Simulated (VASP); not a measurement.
# InAs(110): relaxation, ionisation energy and affinity

Aim: ionisation energy and electron affinity of InAs(110), from a slab and a bulk run lined up through core potentials.

Main program and level: VASP 6.6.1; PBEsol; plane waves and PAW (In, As).

Most raw output is cut from this account.

## Step 1: Starting point

The structure is cubic, space group F-43m (No. 216). The conventional cell has a = 6.060 Å, b = 6.060 Å, c = 6.060 Å, α = 90.00°, β = 90.00°, γ = 90.00°. In has 4 As at 2.62 Å nearest. Nearest to As lie 4 In at 2.62 Å. Farther neighbours are not listed.

As a file:

```cif
data_structure
_symmetry_space_group_name_H-M 'F-43m'
_symmetry_Int_Tables_number 216
_cell_length_a 6.0600
_cell_length_b 6.0600
_cell_length_c 6.0600
_cell_angle_alpha 90.000
_cell_angle_beta 90.000
_cell_angle_gamma 90.000
_cell_volume 222.55
loop_
_atom_site_label
_atom_site_type_symbol
_atom_site_symmetry_multiplicity
_atom_site_Wyckoff_symbol
_atom_site_fract_x
_atom_site_fract_y
_atom_site_fract_z
_atom_site_occupancy
In1 In 4 a 0.00000 0.00000 0.00000 1
As1 As 4 d 0.25000 0.25000 0.75000 1
```

## Step 2: Relaxing the bulk crystal

First cell and atoms are relaxed at a raised cutoff, so that later runs start from this functional's own cell.

INCAR reads:

```
SYSTEM = InAs
PREC = Accurate
ENCUT = 350
EDIFF = 1E-06
NELM = 120
ISMEAR = 0
SIGMA = 0.03
LREAL = .FALSE.
ALGO = Normal
GGA = PS
NBANDS = 10
LORBIT = 11
LWAVE = .FALSE.
LCHARG = .FALSE.
KPAR = 4
LASPH = .TRUE.
IBRION = 2
NSW = 40
ISIF = 3
EDIFFG = -0.02
POTIM = 0.4
```

POSCAR reads:

```
InAs
1.0
    0.0000000000      3.0300000000      3.0300000000
    3.0300000000      0.0000000000      3.0300000000
    3.0300000000      3.0300000000      0.0000000000
In As
1 1
Direct
    0.0000000000      0.0000000000      0.0000000000
    0.2500000000      0.2500000000      0.2500000000
```

KPOINTS reads:

```
Automatic mesh
0
Gamma
5 5 5
0 0 0
```

Potentials, in the order of the species: In and As (PBE family, release 64).

Started as:

```
$ mpirun -np 4 vasp_std
```

Run time: 5.8 s. Hardware: 4 MPI ranks of Intel Xeon Platinum 8488C (Sapphire Rapids), shared host; peak memory 0.57 GiB.

The PAW data sets were made with PBE, which is usual practice but a small mismatch for other functionals. The data set In keeps the semicore shell frozen, which is cheaper and a little less accurate. The run keeps the 24 symmetry operations of its start, so it cannot find a distortion of lower symmetry.

Step by step:

```
step  energy less that of the first step (eV)  largest force (eV/Å)  pressure (GPa)  volume (Å³)
   1                                   0.0000                0.0000            2.07        55.64
   2                                  -0.0114                0.0000           -0.42        57.99
   3                                  -0.0120                0.0000            0.01        57.55
```

```
conventional cell, symmetrised  before  after  change
                         a (Å)   6.060  6.129  +1.1 %
                         b (Å)   6.060  6.129  +1.1 %
                         c (Å)   6.060  6.129  +1.1 %
              volume (Å³/atom)   27.82  28.77  +3.4 %
```

Final coordinates:

```
In As
1.0
     0.00000    3.06432    3.06432
     3.06432    0.00000    3.06432
     3.06432    3.06432    0.00000
In As
1 1
Direct
  0.00000 0.00000 0.00000
  0.25000 0.25000 0.25000
```

This step gave:

```yaml
electronic_steps: 24
electrons: 8
free_energy_toten: -8.395 eV
energy_at_zero_smearing: -8.394 eV
fermi_energy: 2.856 eV
```

The run ended after 3 ionic steps, 0.012 eV below its first step, once forces and stress met EDIFFG = -0.02.

## Step 3: Band edges of the bulk

A static bulk run at the slab's cutoff gives the band edges and the core potentials that tie them to the slab.

INCAR reads:

```
SYSTEM = InAs
PREC = Normal
ENCUT = 320
EDIFF = 1E-06
NELM = 120
ISMEAR = 0
SIGMA = 0.03
LREAL = .FALSE.
ALGO = Normal
GGA = PS
NBANDS = 10
LORBIT = 11
LWAVE = .FALSE.
LCHARG = .FALSE.
KPAR = 4
LASPH = .TRUE.
```

POSCAR reads:

```
InAs
1.0
    0.0000000000      3.0643218759      3.0643218759
    3.0643218759      0.0000000000      3.0643218759
    3.0643218759      3.0643218759      0.0000000000
In As
1 1
Direct
    0.0000000000      0.0000000000      0.0000000000
    0.2500000000      0.2500000000      0.2500000000
```

KPOINTS reads:

```
Automatic mesh
0
Gamma
12 12 12
0 0 0
```

Started as:

```
$ mpirun -np 4 vasp_std
```

Run time: 4 s. Hardware: 4 MPI ranks; peak memory 0.51 GiB; 10 s of CPU time.

Numbers from this step:

```
electronic steps    : 12
free energy (TOTEN) : -8.442 eV
Fermi energy        : 2.837 eV
metallic            : yes
```

The run ends at a pressure of -0.17 GPa.

## Step 4: Relaxing the slab

System of this step: InAs(110). The cell holds 18 atoms: 9 In and 9 As. Its edges and angles: a = 4.334 Å, b = 6.129 Å, c = 33.334 Å, α = 90.0°, β = 90.0°, γ = 90.0°. It derives from InAs. 9 layers, cut at this functional's lattice. Vacuum lies along c.

All atoms relax at the fixed cell.

INCAR reads:

```
SYSTEM = InAs
PREC = Normal
ENCUT = 320
EDIFF = 1E-05
NELM = 120
ISMEAR = 0
SIGMA = 0.03
LREAL = Auto
ALGO = Fast
GGA = PS
NBANDS = 54
LORBIT = 11
LWAVE = .FALSE.
LCHARG = .FALSE.
KPAR = 2
NCORE = 2
LASPH = .TRUE.
IBRION = 2
NSW = 60
ISIF = 2
EDIFFG = -0.03
POTIM = 0.4
MAXMIX = 40
IDIPOL = 3
LDIPOL = .TRUE.
DIPOL = 0.5 0.5 0.5
```

POSCAR reads:

```
InAs
1.0
    4.3336055564      0.0000000000      0.0000000000
    0.0000000000      6.1286437518      0.0000000000
    0.0000000000      0.0000000000     33.3344222255
In As
9 9
Direct
    0.0000000000      0.0000000000      0.2399921600
    0.5000000000      0.5000000000      0.3049941200
    0.0000000000      0.0000000000      0.3699960800
    0.5000000000      0.5000000000      0.4349980400
    0.0000000000      0.0000000000      0.5000000000
    0.5000000000      0.5000000000      0.5650019600
    0.0000000000      0.0000000000      0.6300039200
    0.5000000000      0.5000000000      0.6950058800
    0.0000000000      0.0000000000      0.7600078400
    0.0000000000      0.7500000000      0.3049941200
    0.5000000000      0.2500000000      0.2399921600
    0.0000000000      0.7500000000      0.4349980400
    0.5000000000      0.2500000000      0.3699960800
    0.0000000000      0.7500000000      0.5650019600
    0.5000000000      0.2500000000      0.5000000000
    0.0000000000      0.7500000000      0.6950058800
    0.5000000000      0.2500000000      0.6300039200
    0.5000000000      0.2500000000      0.7600078400
```

KPOINTS reads:

```
Automatic mesh
0
Gamma
6 4 1
0 0 0
```

Started as:

```
$ mpirun -np 4 vasp_std
```

Elapsed: 6.4 min, on 4 MPI ranks; peak memory 1.1 GiB; 26 min of CPU time.

The gap is read on the k-mesh alone, so it is an upper bound where the band edges lie off the mesh. The run keeps the 4 symmetry operations of its start, so it cannot find a distortion of lower symmetry.

The steps of the relaxation (22 of 28):

```
step  energy less that of the first step (eV)  largest force (eV/Å)
   1                                   0.0000                1.3937
   2                                  -0.2592                1.2129
   4                                  -0.7042                0.9149
   5                                  -0.9709                0.7094
   6                                  -1.1810                0.5596
   7                                  -1.1865                0.4845
   9                                  -1.2457                0.1998
  10                                  -1.2606                0.1470
  11                                  -1.2666                0.1167
  13                                  -1.2794                0.1303
  14                                  -1.2853                0.0457
  15                                  -1.2856                0.0585
  16                                  -1.2887                0.0500
  18                                  -1.2888                0.0862
  19                                  -1.2891                0.0621
  20                                  -1.2914                0.0401
  22                                  -1.2923                0.0340
  23                                  -1.2924                0.0427
  24                                  -1.2929                0.0425
  25                                  -1.2932                0.0584
  27                                  -1.2940                0.0309
  28                                  -1.2940                0.0280
```

The atoms that moved most (Å):

```
atom     dx      dy      dz  length
 In1  0.000   0.377   0.515   0.638
 In9  0.000   0.377  -0.515   0.638
As18  0.000   0.117   0.259   0.285
As11  0.000   0.117  -0.259   0.285
 In8  0.000  -0.092   0.112   0.145
 In2  0.000  -0.092  -0.112   0.145
As10  0.000  -0.090   0.045   0.101
As16  0.000  -0.090  -0.045   0.101
```

Final coordinates:

```
In As
1.0
     4.33361    0.00000    0.00000
     0.00000    6.12864    0.00000
     0.00000    0.00000   33.33442
In As
9 9
Direct
  0.00000 0.06146 0.25544
  0.50000 0.48494 0.30163
  0.00000 0.99015 0.37143
  0.50000 0.48798 0.43434
  0.00000 0.99129 0.50000
  0.50000 0.48798 0.56566
  0.00000 0.99015 0.62857
  0.50000 0.48494 0.69837
  0.00000 0.06146 0.74456
  0.00000 0.73524 0.30636
  0.50000 0.26916 0.23221
  0.00000 0.73752 0.43563
  0.50000 0.24236 0.36879
  0.00000 0.73752 0.56437
  0.50000 0.24111 0.50000
  0.00000 0.73524 0.69364
  0.50000 0.24236 0.63121
  0.50000 0.26916 0.76779
```

This step gave:

```yaml
electronic_steps: 192
electrons: 72
free_energy_toten: -74.1495 eV
fermi_energy: -0.2286 eV
metallic: no
dipole_moment: 0, 0, 0 e·Å
gap_on_the_k_mesh: 0.3244 eV
least_direct_gap_on_the_k_mesh: 0.3244 eV
```

The run ended after 28 ionic steps, 1.294 eV below its first step, once the forces on the free atoms met EDIFFG = -0.03.

## Step 5: Potential and states of the slab

A static run writes the electrostatic potential without exchange and correlation (LVHAR), which is flat in the vacuum and gives the level to count from. The dipole correction cancels the field that unlike faces would set up across the vacuum.

INCAR reads:

```
SYSTEM = InAs
PREC = Normal
ENCUT = 320
EDIFF = 1E-06
NELM = 120
ISMEAR = 0
SIGMA = 0.03
LREAL = Auto
ALGO = Fast
GGA = PS
NBANDS = 54
LORBIT = 11
LWAVE = .FALSE.
LCHARG = .TRUE.
KPAR = 2
LASPH = .TRUE.
IDIPOL = 3
LDIPOL = .TRUE.
DIPOL = 0.5 0.5 0.5
LVHAR = .TRUE.
LVACPOTAV = .TRUE.
NEDOS = 1500
```

POSCAR reads:

```
InAs
1.0
    4.3336055564      0.0000000000      0.0000000000
    0.0000000000      6.1286437518      0.0000000000
    0.0000000000      0.0000000000     33.3344222255
In As
9 9
Direct
    0.0000000000      0.0614611093      0.2554425162
    0.5000000000      0.4849356107      0.3016281564
    0.0000000000      0.9901498041      0.3714270174
    0.5000000000      0.4879795860      0.4343408311
    0.0000000000      0.9912865126      0.5000000000
    0.5000000000      0.4879795860      0.5656591689
    0.0000000000      0.9901498041      0.6285729826
    0.5000000000      0.4849356107      0.6983718436
    0.0000000000      0.0614611093      0.7445574838
    0.0000000000      0.7352415096      0.3063559091
    0.5000000000      0.2691578837      0.2322130786
    0.0000000000      0.7375192338      0.4356289994
    0.5000000000      0.2423590024      0.3687922179
    0.0000000000      0.7375192338      0.5643710006
    0.5000000000      0.2411060083      0.5000000000
    0.0000000000      0.7352415096      0.6936440909
    0.5000000000      0.2423590024      0.6312077821
    0.5000000000      0.2691578837      0.7677869214
```

KPOINTS is that of step 4.

KPOINTS_OPT reads:

```
Line mode
14
Line-mode
Reciprocal
  0.00000000   0.00000000   0.00000000 GAMMA
  0.50000000   0.00000000   0.00000000 X

  0.50000000   0.00000000   0.00000000 X
  0.50000000   0.50000000   0.00000000 S

  0.50000000   0.50000000   0.00000000 S
  0.00000000   0.50000000   0.00000000 Y

  0.00000000   0.50000000   0.00000000 Y
  0.00000000   0.00000000   0.00000000 GAMMA

  0.00000000   0.00000000   0.00000000 GAMMA
  0.50000000   0.50000000   0.00000000 S
```

Started as:

```
$ mpirun -np 4 vasp_std
```

Run time: 2.4 min. Hardware: 4 MPI ranks; peak memory 1.4 GiB.

This step gave:

```yaml
electronic_steps: 24
fermi_energy: -0.2276 eV
least_gap_on_mesh_and_path: 0.3244 eV
least_direct_gap_on_mesh_and_path: 0.3244 eV
vacuum_levels: 4.508, 4.508 eV
ionisation_potentials_of_the_upper_and_lower_face: 4.87, 4.87 eV
electron_affinities_of_the_upper_and_lower_face: 4.546, 4.546 eV
```

Electronic bands along the path, in eV, zero at the valence-band top; v1 is the highest filled band, c1 the lowest empty one:

```
          point     v4     v3     v2     v1    c1    c2    c3    c4
              Γ  -0.27  -0.20  -0.09   0.00  0.32  1.08  1.52  1.59
0.54 of the way  -1.16  -1.01  -0.80  -0.45  1.62  1.75  1.93  2.21
              X  -1.43  -1.15  -1.04  -0.88  0.95  1.02  1.87  1.93
0.54 of the way  -1.18  -1.15  -0.91  -0.81  1.28  1.38  1.93  1.98
              S  -1.12  -1.01  -0.76  -0.72  0.89  1.35  1.42  2.25
0.46 of the way  -0.96  -0.93  -0.70  -0.68  1.85  1.94  2.00  2.22
              Y  -0.89  -0.86  -0.78  -0.75  0.93  1.04  1.27  1.41
0.46 of the way  -0.53  -0.52  -0.46  -0.46  1.15  1.20  1.42  1.43
              Γ  -0.27  -0.20  -0.09   0.00  0.32  1.08  1.52  1.59
0.46 of the way  -0.89  -0.80  -0.51  -0.46  1.43  1.88  1.92  2.09
              S  -1.12  -1.01  -0.76  -0.72  0.89  1.35  1.42  2.25
```

Of the projections kept (In, As), the largest for each band there; the rest of the weight can lie on other orbitals:

```
point       v4       v3       v2       v1       c1       c2       c3       c4
    Γ  As 0.67  As 0.60  As 0.63  As 0.65  As 0.53  As 0.54  In 0.58  In 0.68
    X  As 0.53  As 0.53  As 0.60  As 0.60  In 0.84  In 0.85  In 0.78  In 0.69
    S  As 0.53  As 0.55  As 0.60  As 0.63  In 0.75  In 0.61  In 0.70  In 0.55
    Y  As 0.54  As 0.54  As 0.57  As 0.58  In 0.71  In 0.65  In 0.72  In 0.57
    Γ  As 0.67  As 0.60  As 0.63  As 0.65  As 0.53  As 0.54  In 0.58  In 0.68
    S  As 0.53  As 0.55  As 0.60  As 0.63  In 0.75  In 0.61  In 0.70  In 0.55
```

The planar average of the electrostatic potential oscillates, so the rows of the table below give means over windows of 2.22 Å about each position, cut where the curve ends. Its maxima inside the range that stand out by 2 % of the span (Å: eV): 9.0: -1.95, 11.2: 0.956, 13.4: 0.357, 15.6: 0.583, 17.8: 0.583, 19.9: 0.357, 22.1: 0.956, 24.3: -1.95. Its minima: 8.1: -4.51, 10.0: -6.07, 12.3: -5.70, 14.4: -5.76, 16.7: -5.73, 18.9: -5.76, 21.0: -5.70, 23.3: -6.07, 25.2: -4.51.

Zero at the Fermi level. The planar average of the electrostatic potential by height; means over each step:

```
height (Å)  planar average of the electrostatic potential (eV)
      1.11                                                4.74
      3.33                                                4.73
      5.55                                                4.57
      7.77                                               -1.56
      9.99                                               -3.69
     12.21                                               -2.77
     14.43                                               -2.90
     16.65                                               -2.84
     18.87                                               -2.89
     21.09                                               -2.78
     23.31                                               -3.65
     25.53                                               -1.65
     27.75                                                4.55
     29.97                                                4.73
     32.19                                                4.74
```

Density of states in the PAW spheres, an atom over height of the layer and energy from the Fermi level.

Values in states/eV, 22 rows by 15 columns, each cell a mean:
```
0.01 0.00 0.00 0.00 0.00 0.00 0.00 0.00 0.00 0.00 0.00 0.00 0.00 0.00 0.01
0.01 0.01 0.01 0.01 0.02 0.01 0.02 0.02 0.02 0.01 0.01 0.01 0.01 0.01 0.01
0.14 0.12 0.10 0.18 0.18 0.10 0.14 0.15 0.19 0.10 0.14 0.18 0.10 0.12 0.14
0.64 0.44 0.22 0.40 0.37 0.24 0.28 0.25 0.30 0.26 0.30 0.40 0.22 0.44 0.64
0.80 0.49 0.48 0.49 0.53 0.50 0.49 0.53 0.51 0.48 0.51 0.49 0.48 0.49 0.80
0.68 0.46 0.64 0.46 0.47 0.50 0.50 0.50 0.52 0.48 0.49 0.46 0.64 0.46 0.68
0.47 0.51 0.67 0.56 0.60 0.59 0.60 0.63 0.58 0.62 0.59 0.56 0.67 0.51 0.47
0.26 0.35 0.51 0.45 0.53 0.61 0.52 0.49 0.47 0.57 0.57 0.45 0.51 0.35 0.26
0.20 0.36 0.42 0.41 0.38 0.52 0.48 0.47 0.44 0.53 0.45 0.41 0.42 0.36 0.20
0.11 0.21 0.26 0.24 0.22 0.32 0.33 0.33 0.30 0.37 0.27 0.24 0.26 0.21 0.11
0.05 0.09 0.09 0.05 0.05 0.07 0.06 0.05 0.04 0.07 0.06 0.05 0.09 0.09 0.05
0.11 0.26 0.19 0.10 0.08 0.09 0.09 0.10 0.06 0.12 0.09 0.10 0.19 0.26 0.11
0.12 0.38 0.17 0.12 0.08 0.17 0.13 0.13 0.09 0.17 0.13 0.12 0.17 0.38 0.12
0.12 0.44 0.29 0.15 0.12 0.29 0.17 0.18 0.12 0.23 0.20 0.15 0.29 0.44 0.12
0.17 0.70 0.56 0.22 0.18 0.51 0.30 0.25 0.17 0.42 0.34 0.22 0.56 0.70 0.17
0.24 0.81 1.26 0.37 0.38 1.25 0.87 0.88 0.40 1.34 0.81 0.37 1.26 0.81 0.24
0.02 0.08 0.16 0.05 0.07 0.29 0.20 0.21 0.08 0.32 0.18 0.05 0.16 0.08 0.02
0.00 0.00 0.00 0.00 0.00 0.00 0.00 0.00 0.00 0.00 0.00 0.00 0.00 0.00 0.00
0.00 0.00 0.00 0.00 0.00 0.00 0.00 0.00 0.00 0.00 0.00 0.00 0.00 0.00 0.00
0.00 0.00 0.00 0.00 0.00 0.00 0.00 0.00 0.00 0.00 0.00 0.00 0.00 0.00 0.00
0.00 0.00 0.00 0.00 0.00 0.00 0.00 0.00 0.00 0.00 0.00 0.00 0.00 0.00 0.00
0.00 0.00 0.00 0.00 0.00 0.00 0.00 0.00 0.00 0.00 0.00 0.00 0.00 0.00 0.00
```
Columns: height of the layer (Å) from 7.7 to 25.6 (not evenly spaced); rows upwards: energy from the Fermi level (eV) from -7.9 to 0.5.

Electrostatic potential energy in the cb plane at fractional x = 0.000, with atoms of In and As within 0.2 Å of it. With pseudopotentials it is smooth inside the atoms' cores, unlike the true potential.

Values in eV, 9 rows by 16 columns, each cell a mean:
```
  5   5   4   4   4   4   3  -4 -20 -10  -4 -13 -32 -13  -4  -6
  5   5   4   4   4   4   4   2   0 -14 -31  -7 -12  -7 -31 -14
  5   5   5   4   4   4   4   4   3 -19 -28  -6   2  -7 -28 -18
  5   5   5   5   5   4   4   4   4  -4 -17   1   4   1 -16  -4
  5   5   5   5   5   5   5   4   4   3   2   4   4   4   2   3
  5   5   5   5   5   5   4   4   3   3   3   4   4   4   3   4
  5   5   5   5   5   4   4   2  -6  -1   3   3   2   3   3   3
  5   5   5   5   4   4   4  -7 -28 -14   2  -3 -15  -3   3   1
  5   5   5   4   4   4   3 -11 -34 -19   1 -13 -33 -13   3  -5
```
Columns run along c (16.0 Å, from fractional 0.00 to 0.48 of the cell; values clipped at the 3rd and 97th percentile), rows up along b (6.1 Å). Atoms in or near the plane, at fractional coordinates: In at (0.26, 0.06), In at (0.37, 0.99), As at (0.31, 0.74), As at (0.44, 0.74).

Valence density in the cb plane at fractional x = 0.000, with atoms of In and As within 0.2 Å of it. It is the smooth field of the valence electrons, not physical close to the nuclei.

Ten even steps from '0' (-0.08 e/Å³) to '9' (0.59 e/Å³), each cell a mean:
```
11111111111111111111223234544444310134444444
11111111111111111111122345788765422345788765
11111111111111111111112246998996433357998996
11111111111111111111111236940696432347930696
11111111111111111111111236950695322236941785
11111111111111111111111124798874211124888863
11111111111111111111111123467642111123577642
11111111111111111111111112233321111112233321
11111111111111111111111111222211111111222211
11111111111111111111111111111111111111111111
11111111111111111111112221111111111111111111
11111111111111111111222222111111122211111111
11111111111111111111233332211112222221111112
11111111111111111111232223221112333322111112
11111111111111111111231012322223322232211123
11111111111111111111232112332233310133222233
```
Columns run along c (16.0 Å, from fractional 0.00 to 0.48 of the cell), rows up along b (6.1 Å). Atoms in or near the plane, at fractional coordinates: In at (0.26, 0.06), In at (0.37, 0.99), As at (0.31, 0.74), As at (0.44, 0.74).

The map of layer states is cut here 0.5 eV above the Fermi level, so it leaves out the states above that.

The vacuum level lies 4.87 eV above the highest filled level at the upper face; both faces agree, as the slab has next to no dipole.

The program found no field-free point at its default tolerance, but its printed level agrees with the flat part of the planar average.

## Step 6: Lining up bulk and slab

This step: band edges against the vacuum, PBEsol; plane waves and PAW (VASP 6.6.1).

No new run; the numbers come from the runs before.

This step gave:

| Property | Result |
| --- | --- |
| ionisation energy | 4.840 eV |
| offset spread | 0.01260 eV |
| bulk gap | 0 eV |
| slab gap | 0.3244 eV |
| buckling | 0.7743 Å |
| tilt | 31.31 degree |
| surface energy, relaxed | 0.5523 J/m² |

The averaged core potentials of the four middle atoms lie -3.170 eV from those of the bulk run. The Fermi level of the gapless bulk (2.837 eV), moved by that offset, is taken from the upper vacuum level (4.508 eV).

## Step 7: Outcome

| Item | Value |
| --- | --- |
| ionisation energy | 4.84 eV |
| buckling | 0.774 Å |
| surface energy, relaxed | 0.552 J/m² |

**Reading.** The bulk Fermi level lies 4.84 eV below the vacuum of InAs(110); the bulk gap is closed at this level, so no affinity is given. The top layer buckles by 0.77 Å, a tilt of 31°, with As outermost, as the anion takes the dangling-bond electrons and the cation flattens towards sp². The surface costs 0.55 J/m². The offsets of the four middle atoms spread by 0.01 eV; a shift common to all four would not show in it. One thickness was run. Semilocal band edges put the valence top too high and the gap too small. Spin-orbit coupling, left out here, would raise the valence top further.

[Lines on the potential files, build, host, timing and source positions are cut from VASP's logs without a mark.]

[Logs are printed without paths, hosts, clocks, repeated set-up lines and the standing remarks that a program may print on its own settings, such as how far it seeks lower states.]

[Hosts, paths, dates, database ids (printed as entryN), source tags and the programs' standing remarks are cut or masked in the printed files.]

[Runs that stopped without an error message from VASP are left out.]

[In band tables of VASP the shares of atoms and orbitals are scaled to a sum of 1 inside the atoms' spheres.]
